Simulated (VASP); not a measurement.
A cell of Tc (hcp) near equilibrium:

```xyz
2
Lattice="1.3725 -2.3772 0.0000 1.3725 2.3772 0.0000 0.0000 0.0000 4.3974" Properties=species:S:1:pos:R:3 pbc="T T T"
Tc     1.3725     0.7924     1.0994
Tc     1.3725    -0.7924     3.2981
```

Level of theory: PBE GGA, VASP's PBE PAW potentials (set 64) (plane waves; VASP 6.6.1).

```tsv
run	ΔE (meV/atom)	σxx	σyy	σzz	largest shear component, with its sign (GPa)	largest force (eV/Å)
as it is	0.0	0.84	0.84	0.78	0.00	0.000
after one change	17.1	1.22	1.78	1.58	2.95	0.483
```
Stress is in GPa, positive when the cell is compressed.

Name the change that produced these shifts.
(A) atom 2 (Tc) moved by -0.150 Å along x
(B) isotropic strain of +1.5 %
(C) uniaxial strain of -1.5 % along x with the ions relaxed
(D) biaxial strain of -2.0 % in the yz plane

A, atom 2 (Tc) moved by -0.150 Å along x

The compound is Tc in the hcp structure.
